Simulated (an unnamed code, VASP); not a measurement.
# W2CO2 in two plane-wave programs, part 2 of 2

Wanted: the spread between two codes on one cell, functional and k mesh. Of the first pair: The structure shown is the start of the unnamed-code relaxation below; VASP solves that cell, so the two are compared at the walk's first step.

VASP 6.6.1 and the unnamed code.

So far: The structure; the unnamed code: relaxation, PBE.

### 3. VASP: single point, PBE, start cell, pair 1

Level of this step: PBE, no spin polarisation; plane waves and PAW (C, W, O) (VASP).

The same cell, functional, mesh and smearing now go to VASP, with its own data sets.

Lines of VASP's logs that name or quote its potential files are left out.

INCAR

```
SYSTEM = W2CO2
PREC = Accurate
ENCUT = 520
EDIFF = 1E-06
NELM = 120
ISMEAR = 1
SIGMA = 0.15
LREAL = .FALSE.
ALGO = Normal
GGA = PE
NBANDS = 38
LASPH = .TRUE.
LORBIT = 11
LWAVE = .FALSE.
LCHARG = .FALSE.
ISIF = 2
LDIPOL = .TRUE.
IDIPOL = 3
DIPOL = 0.5 0.5 0.307
LVHAR = .TRUE.
GGA_COMPAT = .FALSE.
NELMDL = -8
KPAR = 2
```

POSCAR

```
W2CO2
1.0
    3.1125640000      0.0000000000      0.0000000000
    0.0000000000      5.3911200000      0.0000000000
    0.0000000000      0.0000000000     32.6000000000
C W O
2 4 4
Direct
    0.9742977173      0.0000000000      0.3067484663
    0.5257022827      0.5000000000      0.3067484663
    0.0227706161      0.3333333333      0.3406255828
    0.4772293839      0.8333333333      0.3406255828
    0.4772293839      0.1666666667      0.2728713497
    0.0227706161      0.6666666667      0.2728713497
    0.5087593380      0.1666666667      0.3754018405
    0.9912406620      0.6666666667      0.3754018405
    0.9912406620      0.3333333333      0.2380950920
    0.5087593380      0.8333333333      0.2380950920
```

KPOINTS

```
Automatic mesh
0
Gamma
12 8 1
0 0 0
```

PAW data sets: C, W and O (PBE family, release 64).

Command:

```bash
mpirun -np 2 vasp_std
```

Numbers of over 12 decimals in the logs are rounded to 6 here.

The program printed:

```text
[banner, memory and clock lines left out]
running    2 mpi-ranks, on    1 nodes
 distrk:  each k-point on    1 cores,    2 groups
 distr:  one band on    1 cores,    1 groups

 POSCAR found type information on POSCAR C W O
 POSCAR found :  3 types and      10 ions
 LDA part: xc-table for (Slater+PW92), standard interpolation
 POSCAR, INCAR and KPOINTS ok, starting setup
 FFT: planning ... GRIDC
 FFT: planning ... GRID_SOFT
 FFT: planning ... GRID
 WAVECAR not read
 entering main loop
       N       E                     dE             d eps       ncg     rms          rms(c)
DAV:   1     0.515950109856E+03    0.51595E+03   -0.20817E+04  2732   0.112E+03
DAV:   2    -0.223542222510E+02   -0.53830E+03   -0.51876E+03  4110   0.271E+02
DAV:   3    -0.114183238635E+03   -0.91829E+02   -0.90782E+02  3280   0.125E+02
DAV:   4    -0.117463530036E+03   -0.32803E+01   -0.32494E+01  3706   0.263E+01
DAV:   5    -0.117552316337E+03   -0.88786E-01   -0.88218E-01  3548   0.381E+00
DAV:   6    -0.117555520347E+03   -0.32040E-02   -0.31960E-02  3548   0.736E-01
DAV:   7    -0.117555668316E+03   -0.14797E-03   -0.14789E-03  3748   0.137E-01
DAV:   8    -0.117555674588E+03   -0.62718E-05   -0.62689E-05  3440   0.273E-02    0.704E+01
DAV:   9    -0.999810051584E+02    0.17575E+02   -0.10067E+02  3298   0.457E+01    0.248E+01
DAV:  10    -0.995248084689E+02    0.45620E+00   -0.15169E+01  3380   0.230E+01    0.157E+01
DAV:  11    -0.988056105537E+02    0.71920E+00   -0.36094E+00  3730   0.127E+01    0.788E-01
DAV:  12    -0.988241883031E+02   -0.18578E-01   -0.38432E-01  3066   0.355E+00    0.114E+00
DAV:  13    -0.988230239110E+02    0.11644E-02   -0.24698E-02  3738   0.781E-01    0.476E-01
DAV:  14    -0.988224685106E+02    0.55540E-03   -0.66556E-03  3126   0.350E-01    0.201E-01
[...]
DAV:  19    -0.988226472702E+02   -0.96772E-04   -0.68116E-06  2610   0.983E-03    0.339E-03
DAV:  20    -0.988226816763E+02   -0.34406E-04   -0.23953E-06  2334   0.521E-03    0.238E-03
DAV:  21    -0.988226986313E+02   -0.16955E-04   -0.10361E-06  1950   0.412E-03    0.274E-03
DAV:  22    -0.988227050145E+02   -0.63832E-05   -0.23945E-07  1618   0.246E-03    0.885E-04
DAV:  23    -0.988227097788E+02   -0.47643E-05   -0.90475E-08  1564   0.129E-03    0.569E-04
DAV:  24    -0.988227124822E+02   -0.27034E-05   -0.64201E-08  1564   0.101E-03    0.186E-04
DAV:  25    -0.988227143558E+02   -0.18736E-05   -0.55709E-08  1618   0.740E-04    0.414E-04
DAV:  26    -0.988227147455E+02   -0.38973E-06   -0.17687E-08  1462   0.426E-04
   1 F= -.98822715E+02 E0= -.98823247E+02  d E =0.159551E-02
```

From OUTCAR (step 3):

```text
ion  position               nearest neighbor table
   1  0.974  0.000  0.307-   4 2.10   5 2.10   3 2.11   6 2.11   4 2.12   5 2.12
   2  0.526  0.500  0.307-   3 2.10   6 2.10   4 2.11   5 2.11   3 2.12   6 2.12
   3  0.023  0.333  0.341-   7 2.09   2 2.10   1 2.11   2 2.12   8 2.13   7 2.16   5 2.77   6 2.85
                             5 2.93   4 3.04   4 3.04   4 3.19   4 3.19
   4  0.477  0.833  0.341-   8 2.09   1 2.10   2 2.11   1 2.12   7 2.13   8 2.16   6 2.77   5 2.85
                             6 2.93   3 3.04   3 3.04   3 3.19   3 3.19
   5  0.477  0.167  0.273-   9 2.09   1 2.10   2 2.11   1 2.12  10 2.13   9 2.16   3 2.77   4 2.85
                             3 2.93   6 3.04   6 3.04   6 3.19   6 3.19
   6  0.023  0.667  0.273-  10 2.09   2 2.10   1 2.11   2 2.12   9 2.13  10 2.16   4 2.77   3 2.85
                             4 2.93   5 3.04   5 3.04   5 3.19   5 3.19
   7  0.509  0.167  0.375-   3 2.09   4 2.13   3 2.16
   8  0.991  0.667  0.375-   4 2.09   3 2.13   4 2.16
   9  0.991  0.333  0.238-   5 2.09   6 2.13   5 2.16
  10  0.509  0.833  0.238-   6 2.09   5 2.13   6 2.16

  LATTYP: Found a simple orthorhombic cell.
 ALAT       =     3.1125640000
 B/A-ratio  =     1.7320511321
 C/A-ratio  =    10.4736802199

 Subroutine GETGRP returns: Found  4 space group operations
 (whereof  1 operations were pure point group operations)

The static configuration has the point symmetry C_1 .
 The point group associated with its full space group is C_2h.

 Found     35 irreducible k-points:

   k-points           NKPTS =     35   k-points in BZ     NKDIM =     35   number of bands    NBANDS=     38

   dimension x,y,z NGX =    24 NGY =   40 NGZ =  250
   dimension x,y,z NGXF=    48 NGYF=   80 NGZF=  500

   ENCUT  =  520.0 eV  38.22 Ry    6.18 a.u.   5.79 10.02 60.61*2*pi/ulx,y,z

   NELECT =      56.0000    total number of electrons

 k-points in reciprocal lattice and weights: Automatic mesh
   0.00000000  0.00000000  0.00000000       0.010
   0.08333333  0.00000000  0.00000000       0.021
   0.16666667  0.00000000  0.00000000       0.021
   0.25000000  0.00000000  0.00000000       0.021
   0.33333333  0.00000000  0.00000000       0.021
   0.41666667  0.00000000  0.00000000       0.021
   0.50000000  0.00000000  0.00000000       0.010
   0.00000000  0.12500000  0.00000000       0.021
   0.08333333  0.12500000  0.00000000       0.042
[...]
0.41666667  0.50000000  0.00000000       0.021
   0.50000000  0.50000000  0.00000000       0.010

 dipolmoment           0.000000      0.000000      0.000000 electrons x Angstroem

 average (electrostatic) potential at core
       1 -59.1219       2 -59.1219       3 -50.7819       4 -50.7819       5 -50.7819
       6 -50.7819       7 -79.6453       8 -79.6453       9 -79.6453      10 -79.6453

 E-fermi :  -3.2922

 k-point     1 :       0.0000    0.0000    0.0000
  band No.  band energies     occupation
    ...
     24      -6.0842      2.00000
     25      -5.9707      2.00000
     26      -5.8932      2.00000
     27      -5.8804      2.00000
     28      -4.2647      2.00000
     29      -2.7743     -0.00001
     30      -2.7320     -0.00000
     31      -2.6950     -0.00000
     32      -2.6788     -0.00000
     33      -2.1580     -0.00000
    ...

 k-point     2 :       0.0833    0.0000    0.0000
  band No.  band energies     occupation
    ...
     24      -6.0392      2.00000
     25      -5.6748      2.00000
     26      -5.4640      2.00000
     27      -5.3694      2.00000
     28      -4.1604      2.00000
     29      -3.0103     -0.02316
     30      -2.8168     -0.00007
     31      -2.5758     -0.00000
     32      -2.5432     -0.00000
     33      -2.0588     -0.00000
    ...

 k-point     3 :       0.1667    0.0000    0.0000
  band No.  band energies     occupation
    ...
     25      -5.3730      2.00000
     26      -5.1441      2.00000
     27      -4.9497      2.00000
     28      -3.7629      2.00008
     29      -3.2728      0.78279
     30      -3.1400     -0.05320
     31      -2.3859     -0.00000
     32      -2.3219     -0.00000
     33      -1.7832     -0.00000
     34      -1.6074     -0.00000
    ...

  Total        1.1650375     -0.5900945     -0.2192845      0.0000000     -0.6063379      0.0000000
  in kB        3.4122088     -1.7282925     -0.6422494      0.0000000     -1.7758670      0.0000000
  external PRESSURE =       0.3472223 kB  Pullay stress =       0.0000000 kB

  energy-cutoff  :      520.00
  volume of cell :      547.03
      direct lattice vectors                 reciprocal lattice vectors
     3.112564000  0.000000000  0.000000000     0.321278534  0.000000000  0.000000000
     0.000000000  5.391120000  0.000000000     0.000000000  0.185490214  0.000000000
     0.000000000  0.000000000 32.600000000     0.000000000  0.000000000  0.030674847

 POSITION                                       TOTAL-FORCE (eV/Angst)
 -----------------------------------------------------------------------------------
      3.03256      0.00000     10.00000         0.061240     -0.000000      0.000000
      1.63628      2.69556     10.00000        -0.061240     -0.000000      0.000000
      0.07087      1.79704     11.10439         0.198092     -0.027981     -0.012353
      1.48541      4.49260     11.10439        -0.198092     -0.027981     -0.012353
      1.48541      0.89852      8.89561        -0.198092      0.027981      0.012353
      0.07087      3.59408      8.89561         0.198092      0.027981      0.012353
      1.58355      0.89852     12.23810         0.031389     -0.053404     -0.003215
      3.08530      3.59408     12.23810        -0.031389     -0.053404     -0.003215
      3.08530      1.79704      7.76190        -0.031389      0.053404      0.003215
      1.58355      4.49260      7.76190         0.031389      0.053404      0.003215
 -----------------------------------------------------------------------------------
    total drift:                                0.000000      0.000042     -0.000181

  FREE ENERGIE OF THE ION-ELECTRON SYSTEM (eV)
  ---------------------------------------------------
  free  energy   TOTEN  =       -98.8227147455 eV

  energy  without entropy=      -98.8243102570  energy(sigma->0) =      -98.82324658

 vacuum level on the upper side and lower side of the slab         2.610         2.610

 total charge
# of ion       s       p       d       tot
------------------------------------------
    1        0.877   1.666   0.000   2.544
    2        0.877   1.666   0.000   2.544
    3        0.577   0.802   4.225   5.604
    4        0.577   0.802   4.225   5.604
    5        0.577   0.802   4.225   5.604
    6        0.577   0.802   4.225   5.604
    7        1.571   3.406   0.000   4.977
    8        1.571   3.406   0.000   4.977
    9        1.571   3.406   0.000   4.977
   10        1.571   3.406   0.000   4.977
--------------------------------------------------
tot         10.346  20.166  16.898  47.410

[... 3 further parts left out ...]
```

This run has no spin polarisation, so a moment on W, if there is one, isn't seen. The data set W keeps the semicore shell frozen, which is cheaper and a little less accurate.

### 4. Comparison

Known differences besides the potentials themselves: the unnamed code cuts the interaction across the vacuum, VASP repeats the sheet with a dipole correction (LDIPOL); the data sets hold 88 valence electrons in the unnamed code (on its default PAW (the set named soft_2) files) and 56 in VASP; the cutoff is 420 eV in the unnamed code and 520 eV in VASP. Total energies have different zeros and are not compared.

Forces (eV/Å; atoms numbered as in POSCAR):

| atom | unnamed code x, y, z | VASP x, y, z |
| --- | --- | --- |
| C1 | 0.058, 0.000, 0.000 | 0.061, 0.000, 0.000 |
| C2 | -0.058, 0.000, 0.000 | -0.061, 0.000, 0.000 |
| W3 | 0.169, -0.031, 0.057 | 0.198, -0.028, -0.012 |
| W4 | -0.169, -0.031, 0.057 | -0.198, -0.028, -0.012 |
| W5 | -0.169, 0.031, -0.057 | -0.198, 0.028, 0.012 |
| W6 | 0.169, 0.031, -0.057 | 0.198, 0.028, 0.012 |
| O7 | 0.014, -0.047, -0.037 | 0.031, -0.053, -0.003 |
| O8 | -0.014, -0.047, -0.037 | -0.031, -0.053, -0.003 |
| O9 | -0.014, 0.047, 0.037 | -0.031, 0.053, 0.003 |
| O10 | 0.014, 0.047, 0.037 | 0.031, 0.053, 0.003 |

The forces differ by 31 meV/Å r.m.s., which is 39.6 % of the r.m.s. force of 0.078 eV/Å (both taken over all components). Where the cell holds vacuum, a pressure given here is an average over it and none of the material.

### 5. Further runs

Further runs change the set-up of one program: the unnamed code's method, potentials or start, or VASP's data sets, cutoff or form of LDA. The table gives that difference for each run.

| run | r.m.s. force difference (meV/Å) |
| --- | --- |
| as above | 31 |
| VASP with the data sets C, W_sv and O | 40 |

### 6. The unnamed code: relaxation, PBE

This run makes the geometry at which the two programs are then compared.

The structure compared here is the end of the unnamed-code relaxation.

This is the run of step 2 again, met here at its other cell.

### 7. VASP: single point, PBE, relaxed cell, pair 2

The same cell, functional, mesh and smearing now go to VASP, with its own data sets.

INCAR is that of step 3.

POSCAR

```
W2CO2
1.0
    3.2444903390      0.0000000000      0.0000000000
    0.0000000000      5.2139771328      0.0000000000
    0.0000000000      0.0000000000     32.6000000000
C W O
2 4 4
Direct
    0.9576515137      0.0000000000      0.3067484663
    0.5423484863      0.5000000000      0.3067484663
    0.0424315420      0.3387141078      0.3406212516
    0.4575684580      0.8387141078      0.3406212516
    0.4575684580      0.1612858922      0.2728756810
    0.0424315420      0.6612858922      0.2728756810
    0.5171536932      0.1734757648      0.3748041849
    0.9828463068      0.6734757648      0.3748041849
    0.9828463068      0.3265242352      0.2386927477
    0.5171536932      0.8265242352      0.2386927477
```

KPOINTS is that of step 3.

Command:

```bash
mpirun -np 2 vasp_std
```

The program printed:

```text
[... set-up lines as in an earlier step ...]
 entering main loop
       N       E                     dE             d eps       ncg     rms          rms(c)
DAV:   1     0.517316166360E+03    0.51732E+03   -0.20822E+04  2748   0.112E+03
DAV:   2    -0.217384050040E+02   -0.53905E+03   -0.52075E+03  4118   0.272E+02
DAV:   3    -0.114053857881E+03   -0.92315E+02   -0.91322E+02  3296   0.125E+02
DAV:   4    -0.117338005815E+03   -0.32841E+01   -0.32508E+01  3624   0.263E+01
[...]
DAV:  24    -0.989191558592E+02   -0.61637E-05   -0.13166E-07  1720   0.136E-03    0.294E-04
DAV:  25    -0.989191572234E+02   -0.13642E-05   -0.61478E-08  1668   0.103E-03    0.603E-04
DAV:  26    -0.989191580774E+02   -0.85404E-06   -0.22660E-08  1534   0.602E-04
   1 F= -.98919158E+02 E0= -.98919190E+02  d E =0.950107E-04
```

From OUTCAR (step 7):

```text
  Total        0.1350624     -0.0820242     -0.1847796      0.0000000      0.1407839      0.0000000
  in kB        0.3923846     -0.2382975     -0.5368232      0.0000000      0.4090066      0.0000000
  external PRESSURE =      -0.1275787 kB  Pullay stress =       0.0000000 kB

 POSITION                                       TOTAL-FORCE (eV/Angst)
 -----------------------------------------------------------------------------------
      3.10709      0.00000     10.00000         0.009803      0.000000     -0.000000
      1.75964      2.60699     10.00000        -0.009803      0.000000     -0.000000
      0.13767      1.76605     11.10425         0.042989     -0.014074     -0.089302
      1.48458      4.37304     11.10425        -0.042989     -0.014074     -0.089302
      1.48458      0.84094      8.89575        -0.042989      0.014074      0.089302
      0.13767      3.44793      8.89575         0.042989      0.014074      0.089302
      1.67790      0.90450     12.21862         0.032665      0.023050      0.038666
      3.18884      3.51149     12.21862        -0.032665      0.023050      0.038666
      3.18884      1.70249      7.78138        -0.032665     -0.023050     -0.038666
      1.67790      4.30948      7.78138         0.032665     -0.023050     -0.038666
 -----------------------------------------------------------------------------------
    total drift:                                0.000000     -0.000004      0.000215

  FREE ENERGIE OF THE ION-ELECTRON SYSTEM (eV)
  ---------------------------------------------------
  free  energy   TOTEN  =       -98.9191580774 eV

  energy  without entropy=      -98.9192530881  energy(sigma->0) =      -98.91918975

[... 1 part as in an earlier step ...]

[... 2 further parts left out ...]
[key lines of the parts left out:]
E-fermi :  -3.3638
```

The run ends at a pressure of -0.01 GPa, with forces up to 0.10 eV/Å.

### 8. Comparison

What differs besides the data sets and the points named for the pairs above, as far as they apply: the data sets hold 88 valence electrons in the unnamed code (on its default PAW (the set named soft_2) files) and 56 in VASP. Total energies have different zeros and are not compared.

Forces (eV/Å; atoms numbered as in POSCAR):

| atom | unnamed code x, y, z | VASP x, y, z |
| --- | --- | --- |
| C1 | 0.000, 0.000, 0.000 | 0.010, 0.000, 0.000 |
| C2 | 0.000, 0.000, 0.000 | -0.010, 0.000, 0.000 |
| W3 | 0.000, 0.000, 0.000 | 0.043, -0.014, -0.089 |
| W4 | 0.000, 0.000, 0.000 | -0.043, -0.014, -0.089 |
| W5 | 0.000, 0.000, 0.000 | -0.043, 0.014, 0.089 |
| W6 | 0.000, 0.000, 0.000 | 0.043, 0.014, 0.089 |
| O7 | 0.000, 0.000, 0.000 | 0.033, 0.023, 0.039 |
| O8 | 0.000, 0.000, 0.000 | -0.033, 0.023, 0.039 |
| O9 | 0.000, 0.000, 0.000 | -0.033, -0.023, -0.039 |
| O10 | 0.000, 0.000, 0.000 | 0.033, -0.023, -0.039 |

The forces differ by 42 meV/Å r.m.s., where the r.m.s. force is 0.000 eV/Å in the unnamed code and 0.042 eV/Å in VASP: the atoms lie near their places of rest in the unnamed code, so a percentage would say little (all taken over all components). Where the cell holds vacuum, a pressure given here is an average over it and none of the material.

### 9. Results

```
r.m.s. force difference (single point, PBE, start cell, pair 1)   : 31 meV/Å
r.m.s. force difference (single point, PBE, relaxed cell, pair 2) : 42 meV/Å
```

**Reading.** The r.m.s. force difference is 42 meV/Å (single point, PBE, relaxed cell, pair 2), beyond the 12 meV/Å picked in this series as the mark of a large difference. The data sets hold unlike numbers of valence electrons (88 in the unnamed code and 56 in VASP), so part of the differences may come from the potentials. Single point, PBE, start cell, pair 1, VASP with the data sets C, W_sv and O: r.m.s. force difference goes from 31 to 40 meV/Å. What causes the difference of the single point, PBE, relaxed cell, pair 2 pair stays open here. How closely two codes agree says nothing of how well the functional describes the real material.

[Lines on the potential files, build, host, timing and source positions are cut from VASP's logs without a mark.]

[Logs are printed without paths, hosts, clocks, repeated set-up lines and the standing remarks that a program may print on its own settings, such as how far it seeks lower states.]

[Hosts, paths, dates, database ids (printed as entryN), source tags and the programs' standing remarks are cut or masked in the printed files.]

[VASP runs that did not converge can be left out without a line of their own.]
